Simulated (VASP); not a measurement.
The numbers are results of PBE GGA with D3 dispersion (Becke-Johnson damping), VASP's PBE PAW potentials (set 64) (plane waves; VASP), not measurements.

VASP input:

INCAR:
```
ALGO = Normal
DIPOL = 0.5 0.5 0.5
EDIFF = 1E-6
ENCUT = 350
GGA = PE
IDIPOL = 3
ISMEAR = 1
IVDW = 12
LASPH = .True.
LCHARG = .False.
LDIPOL = .True.
LMAXMIX = 6
LORBIT = 11
LREAL = Auto
LVHAR = .True.
LWAVE = .False.
NELM = 100
NELMIN = 4
PREC = Normal
SIGMA = 0.1
SYMPREC = 1E-4
SYSTEM = WS2 on Al
```

**POSCAR**
```
WS2 on Al
1
    8.3341170000     0.0000000000     0.0000000000
   -4.1670580000     7.2175570000     0.0000000000
    0.0000000000     0.0000000000    28.0687260000
Al W S
36 7 14
Direct
  0.0001164190   0.0005404153   0.2703990203
  0.2222220000   0.1111110000   0.3530748757
  0.1114728955   0.2217895212   0.4345740270
  0.9996972803   0.0011358646   0.5188898186
  0.0004093324   0.3338634692   0.2694824318
  0.2217791433   0.4441120628   0.3527582131
  0.1105425284   0.5548645561   0.4338879498
  0.0008773378   0.3341862914   0.5165719716
  0.9994695308   0.6665458632   0.2694824318
  0.2216422997   0.7781398325   0.3527545562
  0.1115434788   0.8896833744   0.4345740270
  0.9991467086   0.6666910464   0.5165719716
  0.3327925847   0.9995760037   0.2703990203
  0.5556669195   0.1115538567   0.3527582131
  0.4436496256   0.2218601045   0.4345740270
  0.3321971354   0.9985614157   0.5188898186
  0.3337569963   0.3332165810   0.2703990203
  0.5551941675   0.4435024672   0.3527545562
  0.4440004141   0.5543173305   0.4336250365
  0.3347715843   0.3336357197   0.5188898186
  0.3331016491   0.6663142439   0.2700445793
  0.5555560000   0.7777780000   0.3529661810
  0.4436489164   0.8893325859   0.4336250365
  0.3337593625   0.6665598165   0.5150790504
  0.6665455947   0.0002313509   0.2700445793
  0.8898305328   0.1116907003   0.3527545562
  0.7776550277   0.2227904716   0.4338879498
  0.6661334541   0.9995736375   0.5150790504
  0.6667881368   0.3329236676   0.2694824318
  0.8888890000   0.4444440000   0.3522565628
  0.7784694439   0.5556789723   0.4338879498
  0.6666429536   0.3324556622   0.5165719716
  0.6670197561   0.6667884053   0.2700445793
  0.8892209372   0.7776670805   0.3527582131
  0.7790166695   0.8896840836   0.4336250365
  0.6667741835   0.6672005459   0.5150790504
  0.4606240460   0.1594276293   0.6746056719
  0.6031733990   0.5875269678   0.6745671105
  0.7458070322   0.0156464313   0.6745671105
  0.8888890000   0.4444440000   0.6748801645
  0.0321365834   0.8727089540   0.6746056719
  0.1739053707   0.3011964166   0.6746056719
  0.3176865687   0.7301606010   0.6745671105
  0.4123983883   0.3495852820   0.7307344157
  0.4115904863   0.3496050155   0.6180180150
  0.5555560000   0.7777780000   0.7306998472
  0.5555560000   0.7777780000   0.6179089883
  0.6980688917   0.2058578883   0.7308804391
  0.6988056171   0.2076996170   0.6180901532
  0.8411229968   0.6352651083   0.7308804391
  0.8422279999   0.6345283829   0.6180901532
  0.9837477180   0.0628131062   0.7307344157
  0.9837279845   0.0619854708   0.6180180150
  0.1274751117   0.4922100032   0.7308804391
  0.1256333830   0.4911050001   0.6180901532
  0.2705198938   0.9209346117   0.7307344157
  0.2713475292   0.9217425137   0.6180180150
```

**KPOINTS**
```
kpoints
0
G
4 4 1
```

POTCAR, in this order: Al W S (PBE.64 set). Program: vasp_std. Read from the step before: WAVECAR.

Output

**OSZICAR**
```
       N       E                     dE             d eps       ncg     rms          rms(c)
DAV:   1    -0.293620180353E+03   -0.29362E+03   -0.47691E-03  1984   0.282E-01    0.175E-01
DAV:   2    -0.293701445098E+03   -0.81265E-01   -0.17126E-01  2006   0.148E+00    0.893E-01
DAV:   3    -0.293616162599E+03    0.85282E-01   -0.13225E-01  2024   0.129E+00    0.300E-02
DAV:   4    -0.293616730226E+03   -0.56763E-03   -0.58642E-03  1608   0.856E-02    0.183E-02
DAV:   5    -0.293616731269E+03   -0.10428E-05   -0.28036E-04  1584   0.276E-02    0.105E-02
DAV:   6    -0.293616725388E+03    0.58811E-05   -0.26931E-05  1376   0.145E-02    0.618E-03
DAV:   7    -0.293616725522E+03   -0.13421E-06   -0.14552E-05  1416   0.740E-03    0.639E-03
DAV:   8    -0.293616726048E+03   -0.52652E-06   -0.99234E-07   944   0.298E-03
   1 F= -.31250581E+03 E0= -.31249658E+03  d E =-.277008E-01
```

OUTCAR:
```
------------------------ aborting loop because EDIFF is reached ----------------------------------------
 Edisp (eV)  -18.88909
  FORCE on cell =-STRESS in cart. coord.  units (eV):
  Direction    XX          YY          ZZ          XY          YZ          ZX
  --------------------------------------------------------------------------------------
  Total       5.02299     5.02299    -1.79198     0.00000    -0.00000    -0.00000
  in kB       4.76651     4.76651    -1.70048     0.00000    -0.00000    -0.00000
  external pressure =        2.61 kB  Pullay stress =        0.00 kB
  volume of cell :     1688.39
      direct lattice vectors                 reciprocal lattice vectors
     8.334117000  0.000000000  0.000000000     0.119988716  0.069275510  0.000000000
    -4.167058000  7.217557000  0.000000000     0.000000000  0.138551036  0.000000000
     0.000000000  0.000000000 28.068726000     0.000000000  0.000000000  0.035626840
 POSITION                                       TOTAL-FORCE (eV/Angst)
 -----------------------------------------------------------------------------------
     -0.00128      0.00390      7.58976         0.001999      0.001136     -0.008250
      1.38902      0.80195      9.91036         0.000000      0.000000      0.000201
      0.00482      1.60078     12.19794        -0.000156     -0.000802      0.007437
      8.32686      0.00820     14.56458        -0.000530     -0.003435      0.003509
     -1.38782      2.40968      7.56403         0.002132      0.001755      0.014761
     -0.00231      3.20540      9.90147         0.005396      0.001750      0.001522
     -1.39088      4.00477     12.17868         0.000685      0.001007      0.003218
     -1.38526      2.41201     14.49952        -0.000512     -0.000680      0.006532
      5.55216      4.81083      7.56403        -0.002587      0.000969      0.014761
     -1.39536      5.61627      9.90137         0.006352      0.001720      0.000672
     -2.77775      6.42134     12.19794         0.000773      0.000266      0.007437
      5.54887      4.81188     14.49952         0.000845     -0.000103      0.006532
     -1.39176      7.21450      7.58976        -0.001983      0.001163     -0.008250
      4.16614      0.80515      9.90147        -0.001183     -0.005548      0.001522
      2.77292      1.60129     12.19794        -0.000617      0.000536      0.007437
     -1.39249      7.20717     14.56458         0.003240      0.001259      0.003509
      1.39304      2.40501      7.58976        -0.000016     -0.002299     -0.008250
      2.77895      3.20100      9.90137        -0.004666      0.004641      0.000672
      1.39048      4.00082     12.17130        -0.003249      0.000551      0.002151
      1.39975      2.40803     14.56458        -0.002710      0.002176      0.003509
     -0.00046      4.80916      7.57981        -0.002183      0.000748      0.003049
      1.38902      5.61366      9.90731         0.000000      0.000000     -0.010658
     -0.00848      6.41881     12.17130         0.002102      0.002538      0.002151
      0.00400      4.81093     14.45761         0.001645      0.001307      0.007320
      5.55410      0.00167      7.57981         0.001739      0.001516      0.003049
      6.95053      0.80613      9.90137        -0.001686     -0.006361      0.000672
      5.55269      1.60800     12.17868         0.000529     -0.001096      0.003218
      1.38635      7.21448     14.45761         0.000309     -0.002078      0.007320
      4.16978      2.40290      7.56403         0.000454     -0.002725      0.014761
      5.55608      3.20780      9.88739         0.000000      0.000000      0.011608
      4.17231      4.01064     12.17868        -0.001214      0.000090      0.003218
      4.17052      2.39952     14.49952        -0.000333      0.000783      0.006532
      2.78047      4.81258      7.57981         0.000443     -0.002264      0.003049
      4.17029      5.61286      9.90147        -0.004213      0.003798      0.001522
      2.78505      6.42135     12.17130         0.001147     -0.003089      0.002151
      2.77671      4.81556     14.45761        -0.001954      0.000771      0.007320
      3.17455      1.15068     18.93532         0.000584     -0.002998     -0.020957
      2.57866      4.24051     18.93424        -0.005193     -0.002391     -0.019536
      6.15044      0.11293     18.93424         0.004668     -0.003302     -0.019536
      5.55608      3.20780     18.94303         0.000000      0.000000     -0.021919
     -3.36880      6.29883     18.93532        -0.002888      0.000993     -0.020957
      0.19424      2.17390     18.93532         0.002304      0.002005     -0.020957
     -0.39498      5.26998     18.93424         0.000526      0.005693     -0.019536
      1.98023      2.52315     20.51078         0.006615     -0.005690     -0.001300
      1.97342      2.52329     17.34698         0.000344     -0.011222      0.002470
      1.38902      5.61366     20.50981         0.000000      0.000000      0.015082
      1.38902      5.61366     17.34392         0.000000      0.000000      0.005109
      4.95997      1.48579     20.51488        -0.000337      0.008459     -0.002594
      4.95843      1.49908     17.34900        -0.004039      0.005056      0.000186
      4.36283      4.58506     20.51488         0.007494     -0.003937     -0.002594
      4.37511      4.57974     17.34900         0.006398      0.000969      0.000186
      7.93692      0.45336     20.51078         0.001620      0.008574     -0.001300
      7.94021      0.44738     17.34698         0.009547      0.005909      0.002470
     -0.98868      3.55255     20.51488        -0.007157     -0.004521     -0.002594
     -0.99942      3.54458     17.34900        -0.002359     -0.006026      0.000186
     -1.58304      6.64690     20.51078        -0.008236     -0.002884     -0.001300
     -1.57951      6.65273     17.34698        -0.009891      0.005313      0.002470
 -----------------------------------------------------------------------------------
    total drift:                               -0.012249     -0.001839      0.008735
  FREE ENERGIE OF THE ION-ELECTRON SYSTEM (eV)
  ---------------------------------------------------
  free  energy   TOTEN  =      -312.5058139688 eV

  energy  without entropy=     -312.4781131663  energy(sigma->0) =     -312.49658037

 total charge

# of ion       s       p       d       tot
------------------------------------------
    1        0.448   0.334   0.000   0.782
    2        0.427   0.369   0.000   0.796
    3        0.429   0.366   0.000   0.795
    4        0.442   0.328   0.000   0.771
    5        0.448   0.332   0.000   0.780
    6        0.427   0.369   0.000   0.796
    7        0.426   0.369   0.000   0.795
    8        0.450   0.332   0.000   0.782
    9        0.448   0.332   0.000   0.780
   10        0.427   0.369   0.000   0.796
   11        0.429   0.366   0.000   0.795
   12        0.450   0.332   0.000   0.782
   13        0.448   0.334   0.000   0.782
   14        0.427   0.369   0.000   0.796
   15        0.429   0.366   0.000   0.795
   16        0.442   0.328   0.000   0.771
   17        0.448   0.334   0.000   0.782
   18        0.427   0.369   0.000   0.796
   19        0.430   0.367   0.000   0.797
   20        0.442   0.328   0.000   0.771
   21        0.449   0.332   0.000   0.781
   22        0.426   0.369   0.000   0.796
   23        0.430   0.367   0.000   0.797
   24        0.451   0.337   0.000   0.788
   25        0.449   0.332   0.000   0.781
   26        0.427   0.369   0.000   0.796
...
```
(Selected blocks of OUTCAR.)

The cell is a stack of two materials on one in-plane lattice.
